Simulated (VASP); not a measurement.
Computed with PBE GGA, VASP's PBE PAW potentials (set 64) (plane waves; VASP 6.6.1).

Input for VASP

### INCAR
```
ALGO = Normal
DIPOL = 0.5 0.5 0.5
EDIFF = 1E-6
ENCUT = 400
GGA = PE
IDIPOL = 3
ISMEAR = 1
LASPH = .TRUE.
LCHARG = .FALSE.
LDIPOL = .TRUE.
LMAXMIX = 6
LORBIT = 11
LREAL = .FALSE.
LVHAR = .TRUE.
LWAVE = .FALSE.
NELM = 100
NELMIN = 4
PREC = Normal
SIGMA = 0.1
SYSTEM = Os(001) slab
```

File POSCAR:
```
Os(001) slab
1
    2.7554222566     0.0000000000     0.0000000000
   -1.3777111283     2.3862653168     0.0000000000
    0.0000000000     0.0000000000    28.0997847553
Os
6
Direct
  0.6666670000   0.3333330000   0.3835244548
  0.3333330000   0.6666670000   0.3091287382
  0.6666670000   0.3333330000   0.5392720901
  0.3333330000   0.6666670000   0.4607279099
  0.6666670000   0.3333330000   0.6908712618
  0.3333330000   0.6666670000   0.6164755452
```

### KPOINTS
```
kpoints
0
G
  11 11 1
```

POTCAR, in this order: Os (PBE.64 set). Program: vasp_std. Read from the step before: WAVECAR.

Output

File OSZICAR:
```
       N       E                     dE             d eps       ncg     rms          rms(c)
DAV:   1    -0.650328345396E+02   -0.65033E+02   -0.21123E-04  1584   0.875E-02    0.330E-02
DAV:   2    -0.650334255463E+02   -0.59101E-03   -0.55205E-03  1688   0.411E-01    0.146E-01
DAV:   3    -0.650327989595E+02    0.62659E-03   -0.38436E-03  1720   0.367E-01    0.196E-02
DAV:   4    -0.650328001787E+02   -0.12193E-05   -0.15657E-04  1444   0.647E-02    0.457E-03
DAV:   5    -0.650328016537E+02   -0.14750E-05   -0.15013E-05  1036   0.176E-02    0.249E-03
DAV:   6    -0.650328017364E+02   -0.82720E-07   -0.23675E-06   660   0.731E-03
   1 F= -.65032802E+02 E0= -.65031972E+02  d E =-.249057E-02
```

### OUTCAR
```
------------------------ aborting loop because EDIFF is reached ----------------------------------------
  FORCE on cell =-STRESS in cart. coord.  units (eV):
  Direction    XX          YY          ZZ          XY          YZ          ZX
  --------------------------------------------------------------------------------------
  Total       -4.3390570     -4.3390557     -0.0861592      0.0000000      0.0000000     -0.0000000
  in kB      -37.6266934    -37.6266822     -0.7471411      0.0000000      0.0000000     -0.0000000
  external PRESSURE =     -25.3335056 kB  Pullay stress =       0.0000000 kB
  volume of cell :      184.76
      direct lattice vectors                 reciprocal lattice vectors
     2.755422257  0.000000000  0.000000000     0.362920782  0.209532442  0.000000000
    -1.377711128  2.386265317  0.000000000     0.000000000  0.419064885  0.000000000
     0.000000000  0.000000000 28.099784755     0.000000000  0.000000000  0.035587461
 POSITION                                       TOTAL-FORCE (eV/Angst)
 -----------------------------------------------------------------------------------
      1.37771      0.79542     10.77695        -0.000000     -0.000000     -0.007602
     -0.00000      1.59084      8.68645         0.000000      0.000000      0.004156
      1.37771      0.79542     15.15343        -0.000000      0.000000     -0.007729
     -0.00000      1.59084     12.94636         0.000000     -0.000000      0.007729
      1.37771      0.79542     19.41333        -0.000000     -0.000000     -0.004156
     -0.00000      1.59084     17.32283         0.000000      0.000000      0.007602
 -----------------------------------------------------------------------------------
    total drift:                                0.000000     -0.000000      0.000000
  FREE ENERGIE OF THE ION-ELECTRON SYSTEM (eV)
  ---------------------------------------------------
  free  energy   TOTEN  =       -65.0328017364 eV

  energy  without entropy=      -65.0303111627  energy(sigma->0) =      -65.03197155

 total charge

# of ion       s       p       d       tot
------------------------------------------
    1        0.661   0.781   6.007   7.449
    2        0.652   0.592   5.944   7.189
    3        0.649   0.745   6.008   7.402
    4        0.649   0.745   6.008   7.402
    5        0.652   0.592   5.944   7.189
    6        0.661   0.781   6.007   7.449
--------------------------------------------------
tot          3.923   4.238  35.918  44.080
```
(Selected blocks of OUTCAR.)

**OUTCAR**
```
 val. band max:        1.5968955445   @ k =   0.2727  -0.0000   0.0000

 cond. band min:       1.6066559949   @ k =   0.4545   0.0909   0.0000


 Fermi energy:         1.5989282202

 k-point     1 :       0.0000    0.0000    0.0000
  band No.  band energies     occupation
      1      -8.9953      2.00000
      2      -8.2996      2.00000
      3      -7.0788      2.00000
      4      -6.1375      2.00000
      5      -5.9818      2.00000
      6      -5.9317      2.00000
      7      -1.8205      2.00000
      8      -1.8205      2.00000
      9      -1.7288      2.00000
     10      -1.6986      2.00000
     11      -1.6795      2.00000
     12      -1.6795      2.00000
     13      -1.6041      2.00000
     14      -1.6041      2.00000
     15      -1.2333      2.00000
     16      -1.2333      2.00000
     17      -1.1773      2.00000
     18      -1.1167      2.00000
     19      -0.8082      2.00000
     20      -0.8082      2.00000
     21      -0.6753      2.00000
     22      -0.6753      2.00000
     23      -0.3234      2.00000
     24       0.3924      2.00000
     25       0.3924      2.00000
     26       1.0820      2.00000
     27       1.0821      2.00000
     28       1.3539      2.00288

 k-point     2 :       0.0909   -0.0000    0.0000
  band No.  band energies     occupation
      1      -8.6763      2.00000
      2      -7.9917      2.00000
      3      -6.7795      2.00000
      4      -5.8310      2.00000
      5      -5.6799      2.00000
      6      -5.6215      2.00000
      7      -2.2848      2.00000
      8      -2.1703      2.00000
      9      -2.0277      2.00000
     10      -1.9861      2.00000
     11      -1.6513      2.00000
     12      -1.5840      2.00000
     13      -1.4624      2.00000
     14      -1.4327      2.00000
     15      -1.3965      2.00000
     16      -1.3770      2.00000
     17      -1.0505      2.00000
     18      -0.9494      2.00000
     19      -0.9037      2.00000
     20      -0.6989      2.00000
...
```

Unless said otherwise, spin-orbit coupling is left out, though it shifts the bands of the heavy elements here.

The cell is a thin slab with vacuum, built from Os (hcp): (001) face. VASP warned that the highest band is occupied, so more bands are needed.
